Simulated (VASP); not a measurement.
Level of theory: PBEsol GGA, VASP's PBE PAW potentials (set 64) (plane waves; VASP).

VASP ran on this input.

KPOINTS:
```
Automatic mesh
0
Gamma
10 10 6
0 0 0
```

INCAR:
```
# general
SYSTEM =MnAs
PREC   =Accurate
ENCUT  =480
LREAL  =.FALSE.   # projection in real space or not
LASPH  =.TRUE.   # aspherical one-centre terms

# electronic loop
EDIFF  =1E-7
NELM   =100
ALGO   =Normal   # blocked Davidson
LMAXMIX=4   # l cut-off of mixed one-centre charges

# smearing
ISMEAR =1   # Methfessel-Paxton
SIGMA  =0.1

# functional
GGA    =PS   # PBEsol

# spin
ISPIN  =2   # spin-polarised
MAGMOM =2*2.4 2*-0.1

# ions
ISIF   =2

# output
LWAVE  =.FALSE.
LCHARG =.FALSE.
LORBIT =10
```

**POSCAR**
```
MnAs
1
    1.7858695875    -3.0932164195     0.0000000000
    1.7858695875     3.0932164195     0.0000000000
    0.0000000000    -0.0000000000     5.3042847372
Mn As
2 2
Direct
  0.0000000000   0.0000000000   0.5000000000
  0.0000000000   0.0000000000   0.0000000000
  0.3333330000   0.6666670000   0.2500000000
  0.6666670000   0.3333330000   0.7500000000
```

POTCAR, in this order: Mn_pv As (PBE.64 set). Program: vasp_std.

The resulting files:

### OSZICAR
```
       N       E                     dE             d eps       ncg     rms          rms(c)
DAV:   1     0.333407298674E+03    0.33341E+03   -0.19010E+04  5648   0.156E+03
DAV:   2    -0.139499234365E+02   -0.34736E+03   -0.33696E+03  5448   0.444E+02
DAV:   3    -0.331281637824E+02   -0.19178E+02   -0.18691E+02  6808   0.110E+02
DAV:   4    -0.334909270420E+02   -0.36276E+00   -0.36253E+00  5624   0.149E+01
DAV:   5    -0.334962838394E+02   -0.53568E-02   -0.53564E-02  6544   0.203E+00    0.199E+01
DAV:   6    -0.343619682544E+02   -0.86568E+00   -0.49024E+01  5936   0.719E+01    0.199E+01
DAV:   7    -0.304983168599E+02    0.38637E+01   -0.18857E+01  5688   0.490E+01    0.538E+00
DAV:   8    -0.305404936376E+02   -0.42177E-01   -0.11640E+00  5520   0.604E+00    0.293E+00
DAV:   9    -0.305276756054E+02    0.12818E-01   -0.13798E-01  5840   0.342E+00    0.105E+00
DAV:  10    -0.305294173091E+02   -0.17417E-02   -0.15229E-02  5768   0.824E-01    0.535E-01
DAV:  11    -0.305290573399E+02    0.35997E-03   -0.23643E-03  6000   0.428E-01    0.215E-01
DAV:  12    -0.305290027667E+02    0.54573E-04   -0.40353E-04  6600   0.180E-01    0.629E-02
DAV:  13    -0.305289771942E+02    0.25572E-04   -0.80819E-05  5784   0.612E-02    0.201E-02
DAV:  14    -0.305289764061E+02    0.78808E-06   -0.86123E-06  6320   0.244E-02    0.948E-03
DAV:  15    -0.305289749734E+02    0.14328E-05   -0.14853E-06  5912   0.112E-02    0.368E-03
DAV:  16    -0.305289741928E+02    0.78056E-06   -0.18701E-07  3592   0.340E-03    0.142E-03
DAV:  17    -0.305289741008E+02    0.92036E-07   -0.36927E-08  2752   0.146E-03
   1 F= -.30528974E+02 E0= -.30529380E+02  d E =0.121790E-02  mag=     4.8619
```

### OUTCAR
```
------------------------ aborting loop because EDIFF is reached ----------------------------------------
  FORCE on cell =-STRESS in cart. coord.  units (eV):
  Direction    XX          YY          ZZ          XY          YZ          ZX
  --------------------------------------------------------------------------------------
  Total        0.3742555      0.3742554      0.6061384      0.0000000     -0.0000000     -0.0000000
  in kB       10.2320320     10.2320291     16.5716420      0.0000000     -0.0000000     -0.0000000
  external PRESSURE =      12.3452343 kB  Pullay stress =       0.0000000 kB
  volume of cell :       58.60
      direct lattice vectors                 reciprocal lattice vectors
     1.785869587 -3.093216420  0.000000000     0.279975651 -0.161644040  0.000000000
     1.785869587  3.093216420  0.000000000     0.279975651  0.161644040  0.000000000
     0.000000000  0.000000000  5.304284737     0.000000000  0.000000000  0.188526832
 POSITION                                       TOTAL-FORCE (eV/Angst)
 -----------------------------------------------------------------------------------
      0.00000      0.00000      2.65214         0.000000     -0.000000     -0.000000
      0.00000      0.00000      0.00000         0.000000     -0.000000     -0.000000
      1.78587      1.03107      1.32607         0.000000      0.000000      0.000000
      1.78587     -1.03107      3.97821        -0.000000     -0.000000      0.000000
 -----------------------------------------------------------------------------------
    total drift:                                0.000000      0.000000      0.000000
  FREE ENERGIE OF THE ION-ELECTRON SYSTEM (eV)
  ---------------------------------------------------
  free  energy   TOTEN  =       -30.5289741008 eV

  energy  without entropy=      -30.5301919961  energy(sigma->0) =      -30.52938007

 total charge

# of ion       s       p       d       tot
------------------------------------------
    1        0.316   6.312   5.204  11.833
    2        0.316   6.312   5.204  11.833
    3        1.211   1.566   0.081   2.857
    4        1.211   1.566   0.081   2.857
--------------------------------------------------
tot          3.054  15.757  10.569  29.380

 magnetization (x)

# of ion       s       p       d       tot
------------------------------------------
    1        0.026   0.024   2.423   2.473
    2        0.026   0.024   2.423   2.473
    3       -0.003  -0.093   0.007  -0.090
    4       -0.003  -0.093   0.007  -0.090
--------------------------------------------------
tot          0.045  -0.138   4.859   4.767
```
(Selected blocks of OUTCAR.)

The compound is MnAs in the NiAs type structure. It is run as a ferromagnet. It was relaxed first, which changed the volume by -14 % from the starting cell, but a pressure of 1.2 GPa remains in this run, so the cell is not at the PBEsol equilibrium for these settings.
